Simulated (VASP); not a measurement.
The input files of a VASP run:

KPOINTS:
```
Automatic mesh
0
Gamma
6 6 6
0 0 0
```

### POSCAR
```
ZnSe
1
    0.0000000000     2.8350000000     2.8350000000
    2.8350000000     0.0000000000     2.8350000000
    2.8350000000     2.8350000000     0.0000000000
Zn Se
1 1
Direct
  0.0000000000   0.0000000000   0.0000000000
  0.2500000000   0.2500000000   0.2500000000
```

**INCAR**
```
SYSTEM = ZnSe
PREC = Accurate
ENCUT = 520
EDIFF = 1E-6
NELM = 60
ALGO = Normal
LREAL = .FALSE.
LASPH = .TRUE.
ISMEAR = 0
SIGMA = 0.05
GGA = PE
LMAXMIX = 4
LWAVE = .FALSE.
LCHARG = .FALSE.
ISIF = 2
```

POTCAR, in this order: Se Zn (PBE.64 set). Program: vasp_std.

Output of the run:

**standard output**
```
 POSCAR found type information on POSCAR ZnSe
 POSCAR found :  2 types and       2 ions
 Reading from existing POTCAR
 Reading from existing POTCAR
 WARNING: type information on POSCAR and POTCAR are incompatible
 POTCAR overwrites the type information in POSCAR
 typ   1 type information:  Zn Se
 WARNING: type information on POSCAR and POTCAR are incompatible
 POTCAR overwrites the type information in POSCAR
 typ   2 type information:  Se Zn
 LDA part: xc-table for (Slater+PW92), standard interpolation
 POSCAR, INCAR and KPOINTS ok, starting setup
 WAVECAR not read
 entering main loop
       N       E                     dE             d eps       ncg     rms          rms(c)
DAV:   1     0.776813539984E+02    0.77681E+02   -0.89963E+03   416   0.159E+03
DAV:   2    -0.129028882584E+01   -0.78972E+02   -0.74800E+02   461   0.277E+02
DAV:   3    -0.626188340923E+01   -0.49716E+01   -0.49503E+01   506   0.664E+01
DAV:   4    -0.630550181492E+01   -0.43618E-01   -0.43610E-01   461   0.672E+00
DAV:   5    -0.630573079180E+01   -0.22898E-03   -0.22898E-03   501   0.448E-01    0.494E+00
DAV:   6    -0.603260234766E+01    0.27313E+00   -0.69420E-01   586   0.293E+01    0.373E+00
DAV:   7    -0.601520181054E+01    0.17401E-01   -0.19729E-01   461   0.446E+00    0.156E+00
DAV:   8    -0.601539609186E+01   -0.19428E-03   -0.43035E-03   516   0.679E-01    0.476E-01
DAV:   9    -0.601565466804E+01   -0.25858E-03   -0.11229E-03   466   0.301E-01    0.678E-02
DAV:  10    -0.601574491637E+01   -0.90248E-04   -0.14625E-04   479   0.117E-01    0.176E-02
DAV:  11    -0.601575743659E+01   -0.12520E-04   -0.32081E-05   469   0.597E-02    0.581E-03
DAV:  12    -0.601575877614E+01   -0.13395E-05   -0.39270E-06   496   0.191E-02    0.408E-03
DAV:  13    -0.601575879004E+01   -0.13894E-07   -0.61229E-07   298   0.826E-03
   1 F= -.60157588E+01 E0= -.60157588E+01  d E =-.165080E-14
```

OUTCAR:
```
------------------------ aborting loop because EDIFF is reached ----------------------------------------
  FORCE on cell =-STRESS in cart. coord.  units (eV):
  Direction    XX          YY          ZZ          XY          YZ          ZX
  --------------------------------------------------------------------------------------
  Total        0.6524153      0.6524153      0.6524153      0.0000000      0.0000000      0.0000000
  in kB       22.9374697     22.9374697     22.9374697      0.0000000      0.0000000      0.0000000
  external PRESSURE =      22.9374697 kB  Pullay stress =       0.0000000 kB
  volume of cell :       45.57
      direct lattice vectors                 reciprocal lattice vectors
     0.000000000  2.835000000  2.835000000    -0.176366843  0.176366843  0.176366843
     2.835000000  0.000000000  2.835000000     0.176366843 -0.176366843  0.176366843
     2.835000000  2.835000000  0.000000000     0.176366843  0.176366843 -0.176366843
  FREE ENERGIE OF THE ION-ELECTRON SYSTEM (eV)
  ---------------------------------------------------
  free  energy   TOTEN  =        -6.0157587900 eV

  energy  without entropy=       -6.0157587900  energy(sigma->0) =       -6.01575879
```
(Selected blocks of OUTCAR.)

Q: Read the log: what went wrong, and how is it fixed?

A: The cause: POTCAR lists the elements in another order than POSCAR. The run ends without an error. Against the sound run, the energy, pressure and band gap are practically the same, but only because the two sites of zinc blende are equivalent: swapping Zn and Se gives the same crystal. In a structure whose sites differ, the same mistake would compute another crystal. To mend it, use POTCAR Zn Se of the PBE.64 set.

The mended run (PBE GGA, plane waves, VASP's PBE PAW potentials (set 64)) converges, and its OSZICAR ends with
```
   1 F= -.60157588E+01 E0= -.60157588E+01  d E =-.165094E-14
```

The compound is ZnSe in the zinc blende structure. The cell was not relaxed at this level.
